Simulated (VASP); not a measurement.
Level of theory: r2SCAN meta-GGA, VASP's PBE PAW potentials (set 64) (plane waves; VASP 6.6.1).

The input files of a VASP run:

File KPOINTS:
```
Automatic mesh
0
Gamma
6 6 3
0 0 0
```

File KPOINTS_OPT:
```
k-points along high-symmetry lines
6
Line-mode
Reciprocal
  0.000000   0.000000   0.000000 ! GAMMA
  0.000000   0.500000   0.000000 ! X

  0.000000   0.500000   0.000000 ! X
  0.500000   0.500000   0.000000 ! M

  0.500000   0.500000   0.000000 ! M
  0.000000   0.000000   0.000000 ! GAMMA

  0.000000   0.000000   0.000000 ! GAMMA
  0.000000   0.000000   0.500000 ! Z

  0.000000   0.000000   0.500000 ! Z
  0.000000   0.500000   0.500000 ! R

  0.000000   0.500000   0.500000 ! R
  0.500000   0.500000   0.500000 ! A

  0.500000   0.500000   0.500000 ! A
  0.000000   0.000000   0.500000 ! Z

  0.000000   0.500000   0.000000 ! X
  0.000000   0.500000   0.500000 ! R

  0.500000   0.500000   0.000000 ! M
  0.500000   0.500000   0.500000 ! A
```

### POSCAR
```
Mg(SbO3)2
1.0
  4.6628418436   0.0000000000   0.0000000000
  0.0000000000   4.6628418436   0.0000000000
  0.0000000000   0.0000000000   9.2606098742
Mg Sb O
2 4 12
direct
  0.0000000000   1.0000000000   0.0000000000
  0.5000000000   0.5000000000   0.5000000000
  0.5000000000   0.5000000000   0.8323948448
  0.5000000000   0.5000000000   0.1676051552
  0.0000000000   1.0000000000   0.3323948448
  0.0000000000   1.0000000000   0.6676051552
  0.6982648684   0.6982648684   0.6716258425
  0.3017351316   0.3017351316   0.3283741575
  0.8017351316   0.1982648684   0.1716258425
  0.1982648684   0.8017351316   0.8283741575
  0.3017351316   0.3017351316   0.6716258425
  0.6982648684   0.6982648684   0.3283741575
  0.1982648684   0.8017351316   0.1716258425
  0.8017351316   0.1982648684   0.8283741575
  0.3096485839   0.3096485839   0.0000000000
  0.6903514161   0.6903514161   0.0000000000
  0.1903514161   0.8096485839   0.5000000000
  0.8096485839   0.1903514161   0.5000000000
```

INCAR:
```
SYSTEM  =  Mg(SbO3)2
PREC  =  Accurate; ENCUT  =  520; LREAL  =  Auto
LASPH  =  T
EDIFF  =  1E-7; NELM  =  100; ALGO  =  Normal
LMAXMIX  =  4; LMIXTAU  =  T
ISMEAR  =  -5
METAGGA  =  R2SCAN
ISIF  =  2
LWAVE  =  F; LCHARG  =  F; LORBIT  =  11
NEDOS  =  601
LEFG  =  T
```

POTCAR, in this order: Mg Sb O (PBE.64 set). Program: vasp_std.

The run wrote:

OSZICAR:
```
       N       E                     dE             d eps       ncg     rms          rms(c)
DAV:   1     0.690206776625E+03    0.69021E+03   -0.48742E+04  2360   0.158E+03
DAV:   2    -0.195816072960E+03   -0.88602E+03   -0.86880E+03  2922   0.349E+02
DAV:   3    -0.263778561367E+03   -0.67962E+02   -0.67278E+02  2712   0.116E+02
DAV:   4    -0.265137135393E+03   -0.13586E+01   -0.13530E+01  2736   0.175E+01
DAV:   5    -0.265174819578E+03   -0.37684E-01   -0.37634E-01  2728   0.283E+00    0.281E+01
DAV:   6    -0.231834838605E+03    0.33340E+02   -0.61269E+01  2540   0.293E+01    0.125E+01
DAV:   7    -0.219312626577E+03    0.12522E+02   -0.46999E+00  2686   0.115E+01    0.527E+00
DAV:   8    -0.228401994687E+03   -0.90894E+01   -0.27520E+00  2460   0.867E+00    0.257E+00
DAV:   9    -0.216471519225E+03    0.11930E+02   -0.28774E+00  2460   0.744E+00    0.136E+00
DAV:  10    -0.217858593235E+03   -0.13871E+01   -0.34738E-01  2664   0.321E+00    0.785E-01
DAV:  11    -0.218338066462E+03   -0.47947E+00   -0.68685E-02  2704   0.127E+00    0.342E-01
DAV:  12    -0.218818951989E+03   -0.48089E+00   -0.14453E-01  2374   0.257E+00    0.219E-01
DAV:  13    -0.218800385503E+03    0.18566E-01   -0.15052E-02  2466   0.745E-01    0.101E-01
DAV:  14    -0.218823910943E+03   -0.23525E-01   -0.88856E-03  2644   0.690E-01    0.746E-02
DAV:  15    -0.218823860312E+03    0.50631E-04   -0.58322E-04  2650   0.181E-01    0.219E-02
DAV:  16    -0.218824045865E+03   -0.18555E-03   -0.40747E-04  2462   0.154E-01    0.189E-02
DAV:  17    -0.218824288070E+03   -0.24221E-03   -0.11231E-04  2588   0.773E-02    0.771E-03
DAV:  18    -0.218824289516E+03   -0.14462E-05   -0.22198E-05  2688   0.205E-02    0.737E-03
DAV:  19    -0.218824291893E+03   -0.23772E-05   -0.23867E-06  2684   0.105E-02    0.446E-03
DAV:  20    -0.218824290862E+03    0.10310E-05   -0.28347E-07  2000   0.292E-03    0.667E-04
DAV:  21    -0.218824293468E+03   -0.26050E-05   -0.55466E-07  2544   0.534E-03    0.434E-04
DAV:  22    -0.218824293531E+03   -0.63387E-07   -0.41940E-08  1628   0.142E-03
   1 F= -.21882429E+03 E0= -.21882429E+03  d E =0.000000E+00
       N       E                     dE             ncg
       N       E                     dE             ncg
       N       E                     dE             ncg
```

OUTCAR:
```
------------------------ aborting loop because EDIFF is reached ----------------------------------------
  FORCE on cell =-STRESS in cart. coord.  units (eV):
  Direction    XX          YY          ZZ          XY          YZ          ZX
  --------------------------------------------------------------------------------------
  Total        0.0628722      0.0628722     -0.0237175     -0.0000000      0.0000000      0.0000000
  in kB        0.5002977      0.5002977     -0.1887287     -0.0000000      0.0000000      0.0000000
  external PRESSURE =       0.2706222 kB  Pullay stress =       0.0000000 kB
  volume of cell :      201.35
      direct lattice vectors                 reciprocal lattice vectors
     4.662841844  0.000000000  0.000000000     0.214461488  0.000000000  0.000000000
     0.000000000  4.662841844  0.000000000     0.000000000  0.214461488  0.000000000
     0.000000000  0.000000000  9.260609874     0.000000000  0.000000000  0.107984249
 POSITION                                       TOTAL-FORCE (eV/Angst)
 -----------------------------------------------------------------------------------
      0.00000      0.00000      0.00000         0.000000      0.000000      0.000000
      2.33142      2.33142      4.63030         0.000000      0.000000      0.000000
      2.33142      2.33142      7.70848         0.000000     -0.000000     -0.005257
      2.33142      2.33142      1.55213         0.000000      0.000000      0.005257
      0.00000      0.00000      3.07818         0.000000      0.000000     -0.005257
      0.00000      0.00000      6.18243         0.000000      0.000000      0.005257
      3.25590      3.25590      6.21966        -0.005088     -0.005088      0.007372
      1.40694      1.40694      3.04094         0.005088      0.005088     -0.007372
      3.73836      0.92448      1.58936         0.005088     -0.005088      0.007372
      0.92448      3.73836      7.67125        -0.005088      0.005088     -0.007372
      1.40694      1.40694      6.21966         0.005088      0.005088      0.007372
      3.25590      3.25590      3.04094        -0.005088     -0.005088     -0.007372
      0.92448      3.73836      1.58936        -0.005088      0.005088      0.007372
      3.73836      0.92448      7.67125         0.005088     -0.005088     -0.007372
      1.44384      1.44384      0.00000         0.004074      0.004074      0.000000
      3.21900      3.21900      0.00000        -0.004074     -0.004074      0.000000
      0.88758      3.77526      4.63030        -0.004074      0.004074      0.000000
      3.77526      0.88758      4.63030         0.004074     -0.004074      0.000000
 -----------------------------------------------------------------------------------
    total drift:                               -0.000000      0.000000      0.000000
  FREE ENERGIE OF THE ION-ELECTRON SYSTEM (eV)
  ---------------------------------------------------
  free  energy   TOTEN  =      -218.8242935309 eV

  energy  without entropy=     -218.8242935309  energy(sigma->0) =     -218.82429353

 total charge

# of ion       s       p       d       tot
------------------------------------------
    1        0.131   0.168   0.071   0.370
    2        0.131   0.168   0.071   0.370
    3        0.870   1.016   0.298   2.184
    4        0.870   1.016   0.298   2.184
    5        0.870   1.016   0.298   2.184
    6        0.870   1.016   0.298   2.184
    7        1.568   3.561   0.000   5.129
    8        1.568   3.561   0.000   5.129
    9        1.568   3.561   0.000   5.129
   10        1.568   3.561   0.000   5.129
   11        1.568   3.561   0.000   5.129
   12        1.568   3.561   0.000   5.129
   13        1.568   3.561   0.000   5.129
   14        1.568   3.561   0.000   5.129
   15        1.573   3.541   0.000   5.114
   16        1.573   3.541   0.000   5.114
   17        1.573   3.541   0.000   5.114
   18        1.573   3.541   0.000   5.114
--------------------------------------------------
tot         22.575  47.051   1.334  70.960

 Electric field gradients after diagonalization (V/A^2)
 (convention: |V_zz| > |V_xx| > |V_yy|)
----------------------------------------------------------------------
 ion       V_xx      V_yy      V_zz     asymmetry (V_yy - V_xx)/ V_zz
----------------------------------------------------------------------
   1      -5.425    -1.397     6.822       0.590
   2      -5.425    -1.397     6.822       0.590
   3      26.093    22.284   -48.377       0.079
   4      26.093    22.284   -48.377       0.079
   5      26.093    22.284   -48.377       0.079
   6      26.093    22.284   -48.377       0.079
   7    -105.596   -11.395   116.991       0.805
   8    -105.596   -11.395   116.991       0.805
   9    -105.596   -11.395   116.991       0.805
  10    -105.596   -11.395   116.991       0.805
  11    -105.596   -11.395   116.991       0.805
  12    -105.596   -11.395   116.991       0.805
  13    -105.596   -11.395   116.991       0.805
  14    -105.596   -11.395   116.991       0.805
  15     103.979     0.847  -104.826       0.984
  16     103.979     0.847  -104.826       0.984
  17     103.979     0.847  -104.826       0.984
  18     103.979     0.847  -104.826       0.984
```
(Selected blocks of OUTCAR.)

The structure comes from a computed database's MgO6Sb2 entry (P4_2/mnm); how it stands against other phases isn't given here. It was relaxed first.
